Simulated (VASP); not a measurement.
These are PBE GGA, VASP's PBE PAW potentials (set 64) (plane waves; VASP) values and carry that method's errors.

The input files of a VASP run:

File POSCAR:
```
Li2S
1
    0.0000000000     2.8600000000     2.8600000000
    2.8600000000     0.0000000000     2.8600000000
    2.8600000000     2.8600000000     0.0000000000
Li S
2 1
Direct
  0.2500000000   0.2500000000   0.2500000000
  0.7500000000   0.7500000000   0.7500000000
  0.0000000000   0.0000000000   0.0000000000
```

KPOINTS:
```
Automatic mesh
0
Gamma
7 7 7
0 0 0
```

### INCAR
```
SYSTEM = Li2S
PREC = Accurate; ENCUT = 520; LREAL = F
LASPH = T
EDIFF = 1E-6; NELM = 100; ALGO = Normal
ISMEAR = 0; SIGMA = 0.05
GGA = PE
IBRION = 2; NSW = 60; ISIF = 3
EDIFFG = -0.01
LWAVE = F; LCHARG = F
```

POTCAR, in this order: Li_sv S (PBE.64 set). Program: vasp_std.

Output of the run:

### OSZICAR
```
       N       E                     dE             d eps       ncg     rms          rms(c)
DAV:   1     0.408037453569E+02    0.40804E+02   -0.56900E+03   400   0.117E+03
DAV:   2    -0.590352731337E+01   -0.46707E+02   -0.44506E+02   486   0.202E+02
DAV:   3    -0.120307850131E+02   -0.61273E+01   -0.61085E+01   698   0.568E+01
DAV:   4    -0.122966307754E+02   -0.26585E+00   -0.26565E+00   600   0.133E+01
DAV:   5    -0.123008974678E+02   -0.42667E-02   -0.42665E-02   616   0.157E+00    0.384E+00
DAV:   6    -0.119989401422E+02    0.30196E+00   -0.68159E-01   424   0.371E+00    0.293E+00
DAV:   7    -0.119845265743E+02    0.14414E-01   -0.19328E-01   556   0.219E+00    0.178E+00
DAV:   8    -0.119958369459E+02   -0.11310E-01   -0.34589E-02   526   0.130E+00    0.574E-01
DAV:   9    -0.119951112397E+02    0.72571E-03   -0.23478E-03   514   0.283E-01    0.229E-01
DAV:  10    -0.119957445017E+02   -0.63326E-03   -0.15164E-03   442   0.241E-01    0.130E-01
DAV:  11    -0.119957379290E+02    0.65726E-05   -0.77607E-05   566   0.681E-02    0.372E-02
DAV:  12    -0.119957450009E+02   -0.70719E-05   -0.10046E-05   442   0.240E-02    0.442E-03
DAV:  13    -0.119957446253E+02    0.37560E-06   -0.27434E-06   530   0.105E-02
   1 F= -.11995745E+02 E0= -.11995745E+02  d E =-.119957E+02
       N       E                     dE             d eps       ncg     rms          rms(c)
DAV:   1    -0.119972086939E+02   -0.14637E-02   -0.20026E-02   416   0.105E+00    0.250E-01
DAV:   2    -0.119963366352E+02    0.87206E-03   -0.33302E-03   500   0.431E-01    0.110E-01
DAV:   3    -0.119961973035E+02    0.13933E-03   -0.47992E-04   456   0.137E-01    0.622E-02
DAV:   4    -0.119961895292E+02    0.77743E-05   -0.25755E-05   694   0.381E-02    0.297E-02
DAV:   5    -0.119961903898E+02   -0.86067E-06   -0.68545E-06   752   0.201E-02
   2 F= -.11996190E+02 E0= -.11996190E+02  d E =-.445764E-03
       N       E                     dE             d eps       ncg     rms          rms(c)
DAV:   1    -0.119965366370E+02   -0.34711E-03   -0.51325E-03   418   0.534E-01    0.122E-01
DAV:   2    -0.119963166083E+02    0.22003E-03   -0.85225E-04   508   0.217E-01    0.544E-02
DAV:   3    -0.119962810206E+02    0.35588E-04   -0.11864E-04   454   0.673E-02    0.318E-02
DAV:   4    -0.119962800045E+02    0.10161E-05   -0.64421E-06   624   0.189E-02    0.152E-02
DAV:   5    -0.119962808034E+02   -0.79886E-06   -0.14122E-06   362   0.103E-02
   3 F= -.11996281E+02 E0= -.11996281E+02  d E =-.536178E-03
```

OUTCAR:
```
------------------------ aborting loop because EDIFF is reached ----------------------------------------
  FORCE on cell =-STRESS in cart. coord.  units (eV):
  Direction    XX          YY          ZZ          XY          YZ          ZX
  --------------------------------------------------------------------------------------
  Total       -0.0159839     -0.0159839     -0.0159839     -0.0000000      0.0000000      0.0000000
  in kB       -0.5518610     -0.5518610     -0.5518610     -0.0000000      0.0000000      0.0000000
  external PRESSURE =      -0.5518610 kB  Pullay stress =       0.0000000 kB
  volume of cell :       46.40
      direct lattice vectors                 reciprocal lattice vectors
     0.000000000  2.852186487  2.852186487    -0.175304105  0.175304105  0.175304105
     2.852186487  0.000000000  2.852186487     0.175304105 -0.175304105  0.175304105
     2.852186487  2.852186487 -0.000000000     0.175304105  0.175304105 -0.175304105
 POSITION                                       TOTAL-FORCE (eV/Angst)
 -----------------------------------------------------------------------------------
      1.42609      1.42609      1.42609         0.000000      0.000000      0.000000
      4.27828      4.27828      4.27828        -0.000000     -0.000000     -0.000000
      0.00000      0.00000      0.00000        -0.000000      0.000000     -0.000000
 -----------------------------------------------------------------------------------
    total drift:                                0.000000     -0.000000      0.000000
  FREE ENERGIE OF THE ION-ELECTRON SYSTEM (eV)
  ---------------------------------------------------
  free  energy   TOTEN  =       -11.9962808034 eV

  energy  without entropy=      -11.9962808034  energy(sigma->0) =      -11.99628080

 reached required accuracy - stopping structural energy minimisation
```
(Selected blocks of OUTCAR.)

**CONTCAR**
```
Li2S
   1.00000000000000
     0.0000000000000000    2.8521864873800218    2.8521864873800218
     2.8521864873800218    0.0000000000000000    2.8521864873800218
     2.8521864873800218    2.8521864873800218   -0.0000000000000000
  Li              S
     2     1
Direct
     0.2500000000000000    0.2500000000000000    0.2500000000000000
     0.7500000000000000    0.7500000000000000    0.7500000000000000
     0.0000000000000000    0.0000000000000000    0.0000000000000000
```

The compound is Li2S in the antifluorite structure. This run relaxes it. Symmetry was kept, so distortions that lower it aren't found.
